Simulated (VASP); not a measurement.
Output of a VASP run:

### OSZICAR
```
       N       E                     dE             d eps       ncg     rms          rms(c)
DAV:   1     0.260985077265E+03    0.26099E+03   -0.92350E+03  8944   0.974E+02
DAV:   2    -0.295771716049E+01   -0.26394E+03   -0.26108E+03 11048   0.569E+02
DAV:   3    -0.143234450448E+02   -0.11366E+02   -0.10971E+02 13944   0.117E+02
DAV:   4    -0.144510915611E+02   -0.12765E+00   -0.12728E+00 11752   0.121E+01
DAV:   5    -0.144534984522E+02   -0.24069E-02   -0.24066E-02 14304   0.152E+00    0.981E+00
DAV:   6    -0.132864412344E+02    0.11671E+01   -0.35491E+00 10768   0.209E+01    0.334E+00
DAV:   7    -0.131464429070E+02    0.14000E+00   -0.71476E-01 11648   0.895E+00    0.155E+00
DAV:   8    -0.131436765243E+02    0.27664E-02   -0.55044E-02 11368   0.203E+00    0.719E-01
DAV:   9    -0.131402024289E+02    0.34741E-02   -0.57582E-03 11632   0.658E-01    0.423E-01
DAV:  10    -0.131400901900E+02    0.11224E-03   -0.46107E-03 11112   0.620E-01    0.126E-01
DAV:  11    -0.131411820861E+02   -0.10919E-02   -0.10467E-03 13096   0.244E-01    0.123E-01
DAV:  12    -0.131431448382E+02   -0.19628E-02   -0.16946E-03 12576   0.235E-01    0.136E-01
DAV:  13    -0.131420384305E+02    0.11064E-02   -0.64002E-04 11008   0.138E-01    0.123E-01
DAV:  14    -0.131363229624E+02    0.57155E-02   -0.16024E-02 10272   0.638E-01    0.179E-01
DAV:  15    -0.131382110975E+02   -0.18881E-02   -0.10524E-03 10304   0.191E-01    0.142E-01
DAV:  16    -0.131417952140E+02   -0.35841E-02   -0.68771E-03  9920   0.427E-01    0.118E-01
DAV:  17    -0.131445214771E+02   -0.27263E-02   -0.33907E-03 13120   0.315E-01    0.139E-01
DAV:  18    -0.131501384400E+02   -0.56170E-02   -0.11824E-02 11800   0.581E-01    0.145E-01
DAV:  19    -0.131500091433E+02    0.12930E-03   -0.18513E-04 11096   0.104E-01    0.145E-01
DAV:  20    -0.131503620788E+02   -0.35294E-03   -0.75367E-05 11176   0.476E-02    0.143E-01
DAV:  21    -0.131501877925E+02    0.17429E-03   -0.13481E-05  8448   0.258E-02    0.142E-01
DAV:  22    -0.131502118911E+02   -0.24099E-04   -0.97776E-07  6576   0.121E-02    0.142E-01
DAV:  23    -0.131502577445E+02   -0.45853E-04   -0.23369E-06  7456   0.987E-03    0.141E-01
DAV:  24    -0.131519581491E+02   -0.17004E-02   -0.26425E-03 10368   0.303E-01    0.110E-01
DAV:  25    -0.131531172211E+02   -0.11591E-02   -0.22856E-03 13856   0.275E-01    0.807E-02
DAV:  26    -0.131533346024E+02   -0.21738E-03   -0.10439E-04 11152   0.598E-02    0.791E-02
DAV:  27    -0.131534632423E+02   -0.12864E-03   -0.54487E-05 10136   0.468E-02    0.770E-02
DAV:  28    -0.131538278647E+02   -0.36462E-03   -0.56905E-04 11960   0.132E-01    0.675E-02
DAV:  29    -0.131540051936E+02   -0.17733E-03   -0.32305E-04 12792   0.104E-01    0.442E-02
DAV:  30    -0.131542230799E+02   -0.21789E-03   -0.17027E-03 11632   0.237E-01    0.255E-02
DAV:  31    -0.131542295877E+02   -0.65078E-05   -0.48185E-05 11616   0.448E-02    0.311E-02
DAV:  32    -0.131542281110E+02    0.14767E-05   -0.84978E-06  8256   0.207E-02    0.351E-02
DAV:  33    -0.131542297795E+02   -0.16685E-05   -0.14985E-06  6856   0.165E-02    0.319E-02
DAV:  34    -0.131542309724E+02   -0.11929E-05   -0.20078E-04 12128   0.100E-01    0.179E-02
DAV:  35    -0.131542444433E+02   -0.13471E-04   -0.18231E-04 11288   0.753E-02    0.149E-02
DAV:  36    -0.131542471369E+02   -0.26936E-05   -0.12870E-05  9344   0.268E-02    0.987E-03
DAV:  37    -0.131542480663E+02   -0.92941E-06   -0.13824E-05  9312   0.300E-02    0.412E-03
DAV:  38    -0.131542480259E+02    0.40444E-07   -0.61653E-06  8104   0.171E-02
   1 F= -.13154248E+02 E0= -.13154614E+02  d E =0.109747E-02  mag=    -0.0008
```

**OUTCAR**
```
------------------------ aborting loop because EDIFF is reached ----------------------------------------
  FORCE on cell =-STRESS in cart. coord.  units (eV):
  Direction    XX          YY          ZZ          XY          YZ          ZX
  --------------------------------------------------------------------------------------
  Total       -0.7603111     -0.6845897     -1.5801616     -0.1632642     -0.0018254     -0.0545846
  in kB      -24.3512317    -21.9260282    -50.6093881     -5.2290218     -0.0584623     -1.7482357
  external PRESSURE =     -32.2955493 kB  Pullay stress =       0.0000000 kB
  volume of cell :       50.02
      direct lattice vectors                 reciprocal lattice vectors
     3.291220000  0.000000000  0.000000000     0.303838698  0.175421362  0.000000000
    -1.645610000  2.850280000  0.000000000     0.000000000  0.350842724  0.000000000
     0.000000000  0.000000000  5.332570000     0.000000000  0.000000000  0.187526840
 POSITION                                       TOTAL-FORCE (eV/Angst)
 -----------------------------------------------------------------------------------
      0.05464      1.91067      1.27951        -0.159029     -0.021851      0.336761
      1.59097      0.93961      4.05306         0.159029      0.021851     -0.336761
 -----------------------------------------------------------------------------------
    total drift:                                0.000000     -0.000000     -0.000000
  FREE ENERGIE OF THE ION-ELECTRON SYSTEM (eV)
  ---------------------------------------------------
  free  energy   TOTEN  =       -13.1542480259 eV

  energy  without entropy=      -13.1553454980  energy(sigma->0) =      -13.15461385

 total charge

# of ion       s       p       d       tot
------------------------------------------
    1        2.274   6.101   0.997   9.372
    2        2.274   6.101   0.997   9.372
--------------------------------------------------
tot          4.549  12.201   1.994  18.744

 magnetization (x)

# of ion       s       p       d       tot
------------------------------------------
    1       -0.000  -0.000  -0.000  -0.001
    2       -0.000  -0.000  -0.000  -0.001
--------------------------------------------------
tot         -0.000  -0.000  -0.001  -0.001
```
(Selected blocks of OUTCAR.)

### POSCAR
```
Sc
1
    3.2912200000     0.0000000000     0.0000000000
   -1.6456100000     2.8502800000     0.0000000000
    0.0000000000     0.0000000000     5.3325700000
Sc
2
Direct
  0.3517750000   0.6703440000   0.2399420000
  0.6482250000   0.3296560000   0.7600580000
```

Question: Reconstruct the remaining input files.

Answer: This is not unique; one that fits is the input of the run itself, PBEsol GGA, plane waves, VASP's PBE PAW potentials (set 64).

**KPOINTS**
```
Automatic
0
G
  8 8 4
0 0 0
```

INCAR:
```
! general
SYSTEM  = Sc
PREC    = Accurate
ENCUT   = 300
LREAL   = .FALSE.   ! projection in real space or not
LASPH   = .TRUE.   ! aspherical one-centre terms

! electronic loop
EDIFF   = 1E-6   ! SCF stop (eV)
NELM    = 100
ALGO    = Normal   ! blocked Davidson
LMAXMIX = 4   ! l cut-off of mixed one-centre charges

! smearing
ISMEAR  = 1
SIGMA   = 0.1   ! width (eV)

! functional
GGA     = PS   ! PBEsol

! spin
ISPIN   = 2   ! spin-polarised

! ions
ISIF    = 2   ! forces and stress, cell fixed

! output
LWAVE   = .FALSE.
LCHARG  = .FALSE.
LORBIT  = 11
```

POTCAR, in this order: Sc_sv (PBE.64 set). Program: vasp_std. The INCAR's line for the spin-polarised start is left out here.

At this cut-off the stress carries a Pulay error, which pulls relaxed volumes low. The run has a spin-polarised start.

The structure comes from a computed database's Sc entry; how it stands against other phases isn't given here. The cell was not relaxed at this level, atoms are displaced from their ideal sites.
